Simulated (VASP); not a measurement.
The cell holds one RuAl (CsCl type) (110) slab, with vacuum along c, ions free to move until forces fall under 0.03 eV/Å, no reconstruction beyond this cell, dipole correction on.

Here is the system:

```yaml
crystal:
  lattice:
    - [3.00387, 0.00000, 0.00000]
    - [0.00000, 4.24811, 0.00000]
    - [0.00000, 0.00000, 29.93796]
  atoms:
    - { symbol: Al, position: [0.50000, 0.00000, 0.28843] }
    - { symbol: Al, position: [0.50000, 0.50000, 0.35811] }
    - { symbol: Al, position: [0.50000, 0.00000, 0.42904] }
    - { symbol: Al, position: [0.50000, 0.50000, 0.50000] }
    - { symbol: Al, position: [0.50000, 0.00000, 0.57096] }
    - { symbol: Al, position: [0.50000, 0.50000, 0.64189] }
    - { symbol: Al, position: [0.50000, 0.00000, 0.71157] }
    - { symbol: Ru, position: [0.00000, 0.50000, 0.28766] }
    - { symbol: Ru, position: [0.00000, 0.00000, 0.35872] }
    - { symbol: Ru, position: [0.00000, 0.50000, 0.42890] }
    - { symbol: Ru, position: [0.00000, 0.00000, 0.50000] }
    - { symbol: Ru, position: [0.00000, 0.50000, 0.57110] }
    - { symbol: Ru, position: [0.00000, 0.00000, 0.64128] }
    - { symbol: Ru, position: [0.00000, 0.50000, 0.71234] }
```

The numbers are results of PBE GGA, VASP's PBE PAW potentials (set 64) (plane waves; VASP), not measurements. Run with 400 eV cut-off, 9×7×1 Γ-centred mesh, first-order Methfessel-Paxton smearing of 0.10 eV, potentials Al Ru_pv.

Slab and bulk use different k-meshes, so the surface energy is good to a few per cent at best.

Predict its surface energy, work function, band gap (on the k-mesh).

| Property | Value |
|---|---|
| surface energy | 2.19 J/m² |
| work function | 4.69 eV |
| band gap (on the k-mesh) | none (metal, semimetal or under 0.01 eV) |

The cell is a thin slab with vacuum, built from RuAl (CsCl type): (110) face.
